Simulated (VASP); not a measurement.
Computed with rev-vdW-DF2, VASP's PBE PAW potentials (set 64) (plane waves; VASP).

The input files of a VASP run:

### INCAR
```
# general
SYSTEM   = ZnS
PREC     = Accurate
ENCUT    = 520
LREAL    = .False.
LASPH    = .True.

# electronic loop
EDIFF    = 1E-6
NELM     = 100
ALGO     = Normal
LMAXMIX  = 4

# smearing
ISMEAR   = 0
SIGMA    = 0.05

# functional
GGA      = MK
LUSE_VDW = .True.
AGGAC    = 0.0
PARAM1   = 0.1234568
PARAM2   = 0.7114
ZAB_VDW  = -1.8867

# ions
IBRION   = 2
NSW      = 60
ISIF     = 3
EDIFFG   = -0.02

# output
LWAVE    = .False.
LCHARG   = .False.
```

**KPOINTS**
```
Automatic mesh
0
Gamma
6 6 4
0 0 0
```

**POSCAR**
```
ZnS
1.0
  1.8920628449  -3.2771489373   0.0000000000
  1.8920628449   3.2771489373   0.0000000000
  0.0000000000   0.0000000000   6.1960444575
Zn S
2 2
Cartesian
  1.8920628449  -1.0923851639   3.0988534089
  1.8920628449   1.0923851639   0.0008311802
  1.8920628449  -1.0923851639   5.4207077202
  1.8920628449   1.0923851639   2.3226854914
```

POTCAR, in this order: Zn S (PBE.64 set). Program: vasp_std.

The resulting files:

### OSZICAR
```
       N       E                     dE             d eps       ncg     rms          rms(c)
DAV:   1     0.244983742024E+03    0.24498E+03   -0.17593E+04   924   0.198E+03
DAV:   2     0.156343631290E+02   -0.22935E+03   -0.22287E+03   966   0.380E+02
DAV:   3    -0.600504355750E+01   -0.21639E+02   -0.21518E+02  1116   0.119E+02
DAV:   4    -0.647952214168E+01   -0.47448E+00   -0.47401E+00  1080   0.184E+01
DAV:   5    -0.648874046853E+01   -0.92183E-02   -0.92172E-02  1130   0.247E+00    0.103E+01
DAV:   6    -0.563660820165E+01    0.85213E+00   -0.20282E+00  1428   0.434E+01    0.791E+00
DAV:   7    -0.567429918184E+01   -0.37691E-01   -0.20119E+00  1002   0.815E+00    0.343E+00
DAV:   8    -0.565109930721E+01    0.23200E-01   -0.12199E-01  1242   0.452E+00    0.117E+00
DAV:   9    -0.565133809327E+01   -0.23879E-03   -0.21482E-02  1276   0.249E+00    0.275E-01
DAV:  10    -0.565141834728E+01   -0.80254E-04   -0.10306E-03  1082   0.379E-01    0.155E-01
DAV:  11    -0.565149184132E+01   -0.73494E-04   -0.14513E-04  1046   0.107E-01    0.476E-02
DAV:  12    -0.565149116612E+01    0.67520E-06   -0.20951E-05  1432   0.762E-02    0.911E-03
DAV:  13    -0.565149150911E+01   -0.34299E-06   -0.28612E-06   980   0.125E-02
   1 F= -.56514915E+01 E0= -.56514915E+01  d E =-.565149E+01
       N       E                     dE             d eps       ncg     rms          rms(c)
DAV:   1    -0.636482668623E+01   -0.71334E+00   -0.10543E+01  1074   0.632E+01    0.619E+00
DAV:   2    -0.576777021815E+01    0.59706E+00   -0.21703E+00  1050   0.315E+01    0.243E+00
DAV:   3    -0.569085318763E+01    0.76917E-01   -0.11891E-01  1156   0.334E+00    0.122E+00
DAV:   4    -0.567133854068E+01    0.19515E-01   -0.11863E-02   990   0.906E-01    0.542E-01
DAV:   5    -0.566821237932E+01    0.31262E-02   -0.20374E-03  1480   0.135E+00    0.785E-02
DAV:   6    -0.566830179612E+01   -0.89417E-04   -0.14902E-03  1112   0.644E-01    0.576E-02
DAV:   7    -0.566830297626E+01   -0.11801E-05   -0.21362E-04  1062   0.856E-02    0.302E-02
DAV:   8    -0.566829940351E+01    0.35728E-05   -0.20623E-05  1308   0.107E-01    0.100E-02
DAV:   9    -0.566829956654E+01   -0.16302E-06   -0.77524E-06  1100   0.390E-02
   2 F= -.56682996E+01 E0= -.56682996E+01  d E =-.168081E-01
       N       E                     dE             d eps       ncg     rms          rms(c)
DAV:   1    -0.572221539353E+01   -0.53916E-01   -0.74229E-01  1080   0.157E+01    0.171E+00
DAV:   2    -0.567749513446E+01    0.44720E-01   -0.18815E-01  1050   0.111E+01    0.646E-01
DAV:   3    -0.567229966369E+01    0.51955E-02   -0.75569E-03   990   0.666E-01    0.310E-01
DAV:   4    -0.567102579852E+01    0.12739E-02   -0.80366E-04  1234   0.253E-01    0.191E-01
DAV:   5    -0.567073904969E+01    0.28675E-03   -0.22208E-04  1520   0.327E-01    0.215E-02
DAV:   6    -0.567074105189E+01   -0.20022E-05   -0.14447E-04  1008   0.149E-01    0.149E-02
DAV:   7    -0.567073983594E+01    0.12160E-05   -0.37157E-05   984   0.351E-02    0.178E-02
DAV:   8    -0.567073878517E+01    0.10508E-05   -0.77625E-06  1032   0.223E-02    0.295E-03
DAV:   9    -0.567073874687E+01    0.38304E-07   -0.19606E-07   534   0.325E-03
   3 F= -.56707387E+01 E0= -.56707387E+01  d E =-.192472E-01
```

File OUTCAR:
```
------------------------ aborting loop because EDIFF is reached ----------------------------------------
  FORCE on cell =-STRESS in cart. coord.  units (eV):
  Direction    XX          YY          ZZ          XY          YZ          ZX
  --------------------------------------------------------------------------------------
  Total       -0.0219930     -0.0219930      0.0370109      0.0000000      0.0000000      0.0000000
  in kB       -0.4440421     -0.4440421      0.7472559      0.0000000      0.0000000      0.0000000
  external PRESSURE =      -0.0469427 kB  Pullay stress =       0.0000000 kB
  volume of cell :       79.35
      direct lattice vectors                 reciprocal lattice vectors
     1.911576283 -3.310947201  0.000000000     0.261564241 -0.151014187  0.000000000
     1.911576283  3.310947201  0.000000000     0.261564241  0.151014187 -0.000000000
     0.000000000  0.000000000  6.268973163     0.000000000  0.000000000  0.159515757
  FREE ENERGIE OF THE ION-ELECTRON SYSTEM (eV)
  ---------------------------------------------------
  free  energy   TOTEN  =        -5.6707387469 eV

  energy  without entropy=       -5.6707387469  energy(sigma->0) =       -5.67073875

 reached required accuracy - stopping structural energy minimisation
```
(Selected blocks of OUTCAR.)

CONTCAR:
```
ZnS
   1.00000000000000
     1.9115762825120388   -3.3109472014002659    0.0000000000000000
     1.9115762825120388    3.3109472014002659    0.0000000000000000
     0.0000000000000000    0.0000000000000000    6.2689731628939445
  Zn              S
     2     2
Direct
     0.6666669999999968    0.3333330000000032    0.5002277801030646
     0.3333330000000032    0.6666669999999968    0.0002277801030645
     0.6666669999999968    0.3333330000000032    0.8747722198969354
     0.3333330000000032    0.6666669999999968    0.3747722198969355
```

File OUTCAR:
```
 val. band max:        1.9750302758   @ k =   0.0000   0.0000   0.0000

 cond. band min:       4.0204681769   @ k =   0.0000   0.0000   0.0000


 Fermi energy:         2.1928961240

 k-point     1 :       0.0000    0.0000    0.0000
  band No.  band energies     occupation
      1     -11.1348      2.00000
      2     -10.2071      2.00000
      3      -4.4254      2.00000
      4      -4.4128      2.00000
      5      -4.4128      2.00000
      6      -4.3330      2.00000
      7      -4.3330      2.00000
      8      -3.9910      2.00000
      9      -3.9910      2.00000
     10      -3.9163      2.00000
     11      -3.9163      2.00000
     12      -3.7618      2.00000
     13      -3.3220      2.00000
     14       1.0956      2.00000
     15       1.0957      2.00000
     16       1.8965      2.00000
     17       1.9750      2.00000
     18       1.9750      2.00000
     19       4.0205      0.00000
     20       4.9835      0.00000
     21       8.2493      0.00000
     22       8.2494      0.00000

 k-point     2 :       0.1667   -0.0000    0.0000
  band No.  band energies     occupation
      1     -10.9534      2.00000
      2     -10.1090      2.00000
      3      -4.4244      2.00000
      4      -4.3891      2.00000
      5      -4.3795      2.00000
      6      -4.3088      2.00000
      7      -4.2830      2.00000
      8      -4.0139      2.00000
      9      -3.9902      2.00000
     10      -3.9816      2.00000
     11      -3.9086      2.00000
     12      -3.7088      2.00000
     13      -3.0688      2.00000
     14      -0.1239      2.00000
     15       0.6416      2.00000
     16       0.7051      2.00000
     17       1.6547      2.00000
     18       1.7532      2.00000
     19       5.1810      0.00000
     20       5.9401      0.00000
     21       7.7023      0.00000
     22       8.7064      0.00000

 k-point     3 :       0.3333   -0.0000    0.0000
  band No.  band energies     occupation
      1     -10.5184      2.00000
...
```

Energy and stress use the plane-wave basis of the starting cell.

The compound is ZnS in the wurtzite structure, the high-temperature form. This run relaxes it. Symmetry was kept, so distortions that lower it aren't found. The starting cell is smaller than the one this functional relaxes to.
